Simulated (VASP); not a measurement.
A convergence study with VASP on KF (rock salt): one setting is varied, all else stays as given below, so the limit is that of these other settings. The cell's lengths are 1 % over those of the tabulated start and one atom is moved, so it is off equilibrium.

```yaml
crystal:
  lattice:
    - [0.00000, 2.70175, 2.70175]
    - [2.70175, 0.00000, 2.70175]
    - [2.70175, 2.70175, 0.00000]
  atoms:
    - { symbol: K, position: [0.00000, 0.00000, 0.00000] }
    - { symbol: F, position: [0.48879, 0.51122, 0.51121] }
```

The numbers are results of PBE GGA, VASP's PBE PAW potentials (set 64) (plane waves; VASP), not measurements. The tightest run used: 1000 eV cut-off, 9×9×9 Γ-centred mesh, Gaussian smearing of 0.050 eV, potentials K_sv F.

The reference is ENCUT = 1000, which took about 3 core-minutes. Costs are core time on shared hosts, one run each; read them as rough ratios.

Question: Of the settings ENCUT = 250; ENCUT = 300; ENCUT = 350; ENCUT = 400; ENCUT = 450; ENCUT = 500; ENCUT = 550; ENCUT = 600; ENCUT = 650; ENCUT = 700; ENCUT = 750; ENCUT = 800; ENCUT = 850; ENCUT = 1000, which is the lowest that keeps the difference from the reference in the stress, largest component (GPa) within 0.5 from there on, and what does it cost?

Answer: ENCUT = 500; its cost over the reference is about 1/4.
```csv
setting,"difference in the stress, largest component (GPa)",cost over the reference
ENCUT = 250,71.10,about 1/10
ENCUT = 300,32.71,about 1/6
ENCUT = 350,13.50,about 1/6
ENCUT = 400,4.75,about 1/4
ENCUT = 450,1.28,about 1/4
ENCUT = 500,0.26,about 1/4
ENCUT = 550,0.12,about 1/3
ENCUT = 600,0.19,about 1/4
ENCUT = 650,0.23,about 1/2
ENCUT = 700,0.21,within a factor of 2
ENCUT = 750,0.15,within a factor of 2
ENCUT = 800,0.08,within a factor of 2
ENCUT = 850,0.03,within a factor of 2
ENCUT = 1000,0.00,reference
```

Left out are rungs that failed or repeat a setting and relaxations that didn't move; long series are thinned to 24 rows.

The compound is KF in the rock salt structure. The cell was not relaxed at this level, it is distorted from the ideal structure.
